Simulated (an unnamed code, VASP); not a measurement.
# Nb2SbN: VASP beside the unnamed code, part 2 of 2

One calculation is typed for both programs; each brings its own data sets and cutoff. How far apart do they land? The cell is invented: As first built, before any earlier steps moved the atoms: it takes the HfN structure with some of its atoms replaced by other elements, volume scaled by an estimate. It may not be a known or stable phase. The cell comes out of the VASP series on this material, whose earlier steps may have relaxed, scaled or displaced it; both programs get it as it stands.

VASP 6.6.1 and the unnamed code.

So far: The starting structure; VASP: relaxation of cell and atoms, PBEsol.

## (3) the unnamed code: relaxation of cell and atoms, PBEsol

Level of this step: the unnamed code beside VASP: Kohn-Sham DFT, plane waves, PBEsol (unnamed code).

The unnamed code runs on its default PAW (the set named soft_2) files.

The same cell, functional, mesh and smearing now go to the unnamed code, which takes its cutoff from its data sets.

The input, input.yaml:

```yaml
crystal:
  lattice:
    - [1.63746277, 0.94538957, 6.63386217]
    - [-1.63746277, 0.94538957, 6.63386217]
    - [0.0, -1.89077915, 6.63386217]
  atoms:
    - { symbol: Sb, position: [0.5, 0.5, 0.5] }
    - { symbol: Nb, position: [0.719434075, 0.719434075, 0.719434075] }
    - { symbol: Nb, position: [0.280565925, 0.280565925, 0.280565925] }
    - { symbol: "N", position: [0.0, 0.0, 0.0] }
hamiltonian:
  xc: pbesol
  pseudopotentials: { kind: paw }
kpoints:
  mp_grid: { grid: [7, 7, 7] }
scf:
  occupations: { method: gaussian, width: 0.05 }
relax:
  f_tol: 0.01
  max_steps: 60
  cell: { stress_tol: 0.05 }
output:
  forces: true
  stress: true
```

On the command line:

```bash
$ dft run input.yaml --threads 4 --pin off --max-ram 9216MiB --backend cpu --events-out ev --progress --plain --runs-dir out
```

Numbers of over 12 decimals in the logs are rounded to 6 here.

The program printed:

```text
basis.fft_grid_basis auto: the FFT boxes are laid along the combinations [[1, 0, -1], [0, 1, -1], [0, 0, 1]] of the cell's own vectors, 3.275, 3.275 and 6.898 Å long. The dense box has 24×24×48 points. Along the cell's own vectors, as sized, it would have 48×48×48, 4.00 times as many. Of the 12 symmetry operations that the crystal satisfies within crystal.symmetry.tolerance (time reversal apart; of a slab, those that [...]
Engine: dft, x86_64-unknown-linux-gnu
Pseudopotentials: kind: paw
Pseudopotential: Sb, paw, valence charge 15, recommended cutoff 420 eV (normal), Sb.paw
Pseudopotential: Nb, paw, valence charge 13, recommended cutoff 420 eV (normal), Nb.paw
Pseudopotential: N, paw, valence charge 5, recommended cutoff 420 eV (normal), N.paw
Functional definition: PBEsol
  exchange = pbesol_x
  correlation = pbesol_c
Crystal: 4 atoms, lattice volume = 61.617 Å³
Basis set: ecut = 420 eV, 1217 PW (Γ), FFT grids on a1−a3, a2−a3, a3, exchange–correlation on 48×48×96 points (8 copies of the dense FFT grid, shifted against one another)
Bands: 28, of which v1, the nominal top of the filled ones, is band 23 counted from 1 (22 counted from 0)
Symmetry: 12 space group operations
Space group: R-3m (ITA 166), of the structure as read, at distance tolerance 3.9e-5 Å
k-points: 44 of 343
Non-local potential: Sb, projectors of the file, l = 0: 2, l = 1: 2, l = 2: 2, l = 3: 2
Non-local potential: Nb, projectors of the file, l = 0: 3, l = 1: 2, l = 2: 2, l = 3: 1
Non-local potential: N, projectors of the file, l = 0: 2, l = 1: 2, l = 2: 1
PAW form: soft (Blöchl's): semilocal exchange-correlation on the pseudo side does not see the compensation charge
PAW frozen core: Sb, regenerated for the run's functional, and the local potential with it (the file was generated under x = pbe(κ = 0.804, μ = 0.219515), c = pbe(β = 0.066725))
PAW frozen core: Nb, regenerated for the run's functional, and the local potential with it (the file was generated under x = pbe(κ = 0.804, μ = 0.219515), c = pbe(β = 0.066725))
PAW frozen core: N, regenerated for the run's functional, and the local potential with it (the file was generated under x = pbe(κ = 0.804, μ = 0.219515), c = pbe(β = 0.066725))
PAW one-centre angular grid: Sb, 590 points (default); XC on 64 Gauss nodes
PAW one-centre angular grid: Nb, 590 points (default); XC on 64 Gauss nodes
PAW one-centre angular grid: N, 110 points (default); XC on 64 Gauss nodes
Initial density: superposition of atomic densities (neutral atoms: chi_scale 0, normalization atom), corrected by the library's trained network
Initial wavefunctions: pseudopotential atomic-orbital guess
Functional: x = pbesol(κ = 0.804, μ = 0.123457), c = pbesol(β = 0.046)
SCF iter   1: F=—  HF=-15780.237311 eV  |F-HF|=—  |Δ(HF+E_count)|=         —  Δρ=1.39e-2  dr2=3.48e-1  ethr=1.77e-3  ⟨swp⟩=6.0  Hψ=5609  notcnv=0
preconditioner: auto → Kerker (q_TF=auto, 2.599 Å⁻¹)  [metal: Δε(μ)=0.015 eV  Ē_g=7.633 eV  σ=0.050 eV  W_gap=0.16  n_scr=22 (ndim 8)  ℏωp=21.2 eV  f_vac=0.000  D(μ)=2.11/eV (n_scr^D=16)]
SCF iter   2: F=—  HF=-15780.198792 eV  |F-HF|=—  |Δ(HF+E_count)|=   3.85e-2  Δρ=6.92e-3  dr2=1.30e-1  ethr=7.57e-4  ⟨swp⟩=1.5  Hψ=1609  notcnv=0  defer=2
SCF iter   3: F=—  HF=-15780.178443 eV  |F-HF|=—  |Δ(HF+E_count)|=   2.03e-2  Δρ=1.29e-3  dr2=4.32e-3  ethr=2.82e-4  ⟨swp⟩=2.0  Hψ=1526  notcnv=0  defer=32
SCF iter   4: F=—  HF=-15780.177469 eV  |F-HF|=—  |Δ(HF+E_count)|=   9.75e-4  Δρ=4.52e-4  dr2=2.69e-4  ethr=9.38e-6  ⟨swp⟩=2.0  Hψ=1372  notcnv=0  defer=32
SCF iter   5: F=—  HF=-15780.177425 eV  |F-HF|=—  |Δ(HF+E_count)|=   4.36e-5  Δρ=1.57e-4  dr2=1.56e-5  ethr=5.85e-7  ⟨swp⟩=2.0  Hψ=1619  notcnv=0  defer=32
SCF iter   6: F=—  HF=-15780.177438 eV  |F-HF|=—  |Δ(HF+E_count)|=   1.24e-5  Δρ=3.01e-5  dr2=8.74e-7  ethr=3.40e-8  ⟨swp⟩=2.0  Hψ=1617  notcnv=0  defer=32
SCF iter   7: F=-15780.177437 eV  HF=-15780.177437 eV  |F-HF|=1.24e-8  |Δ(HF+E_count)|=   1.29e-7  Δρ=6.49e-6  dr2=2.76e-8  ethr=2.17e-10  ⟨swp⟩=4.3  Hψ=3896  notcnv=0
SCF 1 converged in 7 iterations: F = -15780.177437 eV  dr2 = 2.76e-8
  greatest PAW one-centre occupation: 0.997 electrons in one spin orbital (limit 2), on the Nb atom at site 2 (counted from 0), in its partial waves of l = 0
relax step   1: F+E_penalty+E_count = -15780.17743740 eV  Δ(F+E_penalty+E_count) = +0.000e0 eV  max|allowed force component| = 2.091e-1 eV/Å  Δτ_max = 0.0000 Å  P = +0.464 GPa  Ω = 61.617 Å³  (7 SCF iters, dr2 threshold 1.00e-7 eV, accepted)
[...]
relax step   2: F+E_penalty+E_count = -15780.17886207 eV  Δ(F+E_penalty+E_count) = -1.425e-3 eV  max|allowed force component| = 1.039e-1 eV/Å  Δτ_max = 0.0161 Å  P = +0.211 GPa  Ω = 61.414 Å³  energy of the carried Pulay correction = +2.176e-4 eV  (6 SCF iters, dr2 threshold 4.00e-7 eV, accepted)
[...]
relax step   3: F+E_penalty+E_count = -15780.17952142 eV  Δ(F+E_penalty+E_count) = -6.594e-4 eV  max|allowed force component| = 4.718e-3 eV/Å  Δτ_max = 0.0062 Å  P = -0.200 GPa  Ω = 61.640 Å³  energy of the carried Pulay correction = -2.477e-5 eV  (6 SCF iters, dr2 threshold 4.00e-7 eV, accepted)
[...]
relax step   4: F+E_penalty+E_count = -15780.17963991 eV  Δ(F+E_penalty+E_count) = -1.185e-4 eV  max|allowed force component| = 6.453e-3 eV/Å  Δτ_max = 0.0002 Å  P = +0.051 GPa  Ω = 61.564 Å³  energy of the carried Pulay correction = +5.635e-5 eV  (6 SCF iters, dr2 threshold 1.33e-7 eV, accepted)
[...]
relax step   5: F+E_penalty+E_count = -15780.17963092 eV  Δ(F+E_penalty+E_count) = +8.985e-6 eV  max|allowed force component| = 8.466e-4 eV/Å  Δτ_max = 0.0002 Å  P = +0.002 GPa  Ω = 61.576 Å³  energy of the carried Pulay correction = +4.413e-5 eV  (6 SCF iters, dr2 threshold 6.76e-9 eV, accepted)
[...]
relax step   6: F+E_penalty+E_count = -15780.17956595 eV  Δ(F+E_penalty+E_count) = +6.498e-5 eV  max|allowed force component| = 8.382e-4 eV/Å  Δτ_max = 0.0000 Å  P = +0.001 GPa  Ω = 61.576 Å³  stress off target by 3.18e-3 GPa  SCF on the basis re-selected at this cell (its energy is not comparable with the rows above)  (7 SCF iters)
basis re-selected at this cell: Δ(F+E_penalty+E_count) = +6.498e-5 eV, ΔP = -0.001 GPa vs the last step (what re-selecting the basis moved, of the pressure what is left beyond the Pulay correction that the steps carried, after the strain that the cell walked since its last selection, with what the two solves' SCF thresholds leave and, on support functions, any second-order correction that the steps lacked; it is no m [...]
SCF converged after 7 iterations
Free energy (F): -15780.179566 eV
Harris-Foulkes:  -15780.179566 eV  (|F-HF|=3.64e-12)
Internal energy: -15780.176607 eV  (E = F + TS)
E sigma→0 (E₀):  -15780.178087 eV
Entropy (-TS):   -0.002959 eV (-0.740 meV/atom)
Fermi energy:    17.745248 eV
--- Per-component energies (eV) ---
  E_band       = -192.128231
  E_kinetic    = 1133.849042
  E_local      = -2841.086072  (includes V_loc(G=0)·N_el)
  E_nonlocal   = 654.583205
  E_hartree    = 1098.062214
  E_xc         = -548.795388
  E_vxc        = -601.600236  (∫ρ·V_xc dr)
  E_paw        = -10659.693060  (= ΣΔE_a)
  E_vpaw       = -733.998703  (= ΣTr[D̂ρ^β])
  E_aug_tail   = 0.000106  (compensation charges beyond the density's cutoff)
  E_ewald      = -4617.834027
  E_core_change = 0.737374  (= ΣΔE_core)
  E_smearing   = -0.002959  (= −TS)
  E_closure    = 0.000000  (closes the sum)
  Σ components = -15780.179566   (vs F -15780.179566, Δ=0.00e0)
--- Forces (eV/Å), atoms counted from 1 ---
  atom   1  Sb    -0.00000000    -0.00000000     0.00000000
  atom   2  Nb     0.00000000    -0.00000000     0.00083817
  atom   3  Nb     0.00000000     0.00000000    -0.00083817
  atom   4  N     -0.00000000     0.00000000     0.00000000
  max |Σ_I F_I| component: 2.17e-19 eV/Å
--- Stress (GPa, compression-positive) ---
        0.003177       0.000000       0.000000
        0.000000       0.003177       0.000000
        0.000000       0.000000      -0.002638
  P = ⅓ Tr σ = 0.0012 GPa (0.012 kbar)
--- Relaxed structure (5 steps of the walk, 5 accepted, 1 SCFs on fresh bases) ---
  F+E_penalty+E_count = -15780.17956595 eV   max|allowed force component| = 8.382e-4 eV/Å   (the final SCF, on the basis selected at the relaxed cell)
  cell:  # Å, volume = 61.5757 Å³
    - [1.636362, 0.944754, 6.638348]
    - [-1.636362, 0.944754, 6.638348]
    - [0, -1.889508, 6.638348]
  atoms:
    - { symbol: Sb, position: [0.500000, 0.500000, 0.5] }
    - { symbol: Nb, position: [0.719950, 0.719950, 0.719950] }
    - { symbol: Nb, position: [0.280050, 0.280050, 0.280050] }
    - { symbol: N, position: [0, 0, 0] }
```

Run time: 3.8 s. Hardware: 4 threads of Intel Xeon Platinum 8559C (Emerald Rapids), shared host; peak memory 0.49 GiB; 13 s of CPU time.

## (4) Differences

Known differences besides the PAW data sets themselves: both relaxations stop at a tolerance, which leaves soft axes loose, and VASP keeps its plane-wave basis; the data sets hold 46 valence electrons in the unnamed code (default PAW (the set named soft_2) files) and 36 in VASP; the cutoff is 420 eV in the unnamed code and 520 eV in VASP; the unnamed code makes its cores anew for this functional, VASP keeps those of its PBE data sets; VASP leaves aspherical gradient terms in its spheres out (LASPH is not set), the unnamed code keeps them; the unnamed code adds a Pulay correction to the stress that steers its cell, VASP none. Total energies have different zeros and are not compared.

The two programs side by side:

```
                                         quantity  unnamed  VASP  difference
                                      volume (Å³)   61.58  61.54     +0.06 %
edge a after relaxation, in the typed setting (Å)   6.902  6.907     -0.08 %
```

The walks stopped with 0.00 GPa left in the unnamed code and 0.01 GPa in VASP; each walk ends within a tolerance, so the volume difference is uncertain by about these residues over the bulk modulus, most in soft cells.

## (5) Outcome

```json
{
 "difference in edge a after relaxation, in the typed setting (relaxation of cell and atoms, PBEsol)": "-0.078 %"
}
```

The difference in edge a after relaxation, in the typed setting is -0.078 % (relaxation of cell and atoms, PBEsol), within the 1.2 % picked in this series as the mark of a large difference, as far as the stopping tolerances let one tell. Differences of this kind measure data sets and numerical settings, not the functional's error against experiment.

[Lines on the potential files, build, host, timing and source positions are cut from VASP's logs without a mark.]

[Logs are printed without paths, hosts, clocks, repeated set-up lines and the standing remarks that a program may print on its own settings, such as how far it seeks lower states.]

[Hosts, paths, dates, database ids (printed as entryN), source tags and the programs' standing remarks are cut or masked in the printed files.]
